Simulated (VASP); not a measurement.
Wanted: the native input for a VASP 6.6.1 run.

```
Task                   : single point
Functional             : r2SCAN
Dispersion             : rVV10
Potentials or basis    : VASP PAW PBE potentials, release 64 (Ni, C)
Cutoff                 : 520 eV
k mesh                 : 12 × 12 × 1
Occupations            : fermi-dirac, width 0.05 eV
Spin                   : collinear spin, ferromagnetic start
Starting moments       : [1.0, 1.0, 1.0, 1.0, 1.0, 0.0, 0.0] μB
Further INCAR settings : ALGO = Normal; EDIFF = 1e-07
```

The structure of Ni5C2 lies in POSCAR:

```
Ni5C2
1.0
    2.4920000000      0.0000000000      0.0000000000
   -1.2460000000      2.1581353062      0.0000000000
    0.0000000000      0.0000000000     24.1360000000
Ni C
5 2
Direct
    0.0000000000      0.0000000000      0.2693072589
    0.3333333333      0.6666666667      0.3535797149
    0.6666666667      0.3333333333      0.4378521710
    0.0000000000      0.0000000000      0.5221246271
    0.3333333333      0.6666666667      0.6063970832
    0.3333333333      0.6666666667      0.7306927411
    0.6666666667      0.3333333333      0.7306927411
```

The cell was built by a generator and needn't be a form met in nature.

The input as run:

INCAR

```
SYSTEM = Ni5C2
ALGO = Normal ; BPARAM = 11.95
CPARAM = 0.0093 ; EDIFF = 1E-7
ENCUT = 520 ; ISIF = 2
ISMEAR = -1 ; ISPIN = 2
IVDW_NL = 2 ; LASPH = .TRUE.
LCHARG = .FALSE. ; LMAXMIX = 4
LMIXTAU = .TRUE. ; LORBIT = 11
LREAL = .FALSE. ; LUSE_VDW = .TRUE.
LWAVE = .FALSE. ; MAGMOM = 1 1 1 1 1 0 0
METAGGA = R2SCAN ; NELM = 100
PREC = Accurate ; SIGMA = 0.05
```

KPOINTS

```
k-points
0
G
  12 12 1
  0 0 0
```

Potentials or basis: VASP PAW PBE potentials, release 64 (Ni, C).

Command:

```bash
$ cat potpaw_PBE.64/Ni/POTCAR potpaw_PBE.64/C/POTCAR > POTCAR
$ mpirun -np 1 vasp_std > vasp.out
```

Results of the run:

```yaml
Largest_force: 0.376 eV/Å
Band_gap_on_the_k_mesh: none (metal or under the smearing width)
Net_moment: 3.82 μB per cell
Site_moments: Ni +0.81, +0.82, +0.69, +0.83, +0.78; C -0.01, +0.01 μB
Valence_electrons_inside_the_program's_atomic_spheres: Ni 9.20, 9.32, 9.35, 9.31, 9.22; C 2.61
```

Caveat: the PAW data sets were made with another functional, which shifts forces and pressure a little.

Wall time 32 min on 1 thread of Intel(R) Xeon(R) 6975P-C (Granite Rapids), on a shared host, peak memory 0.71 GiB.
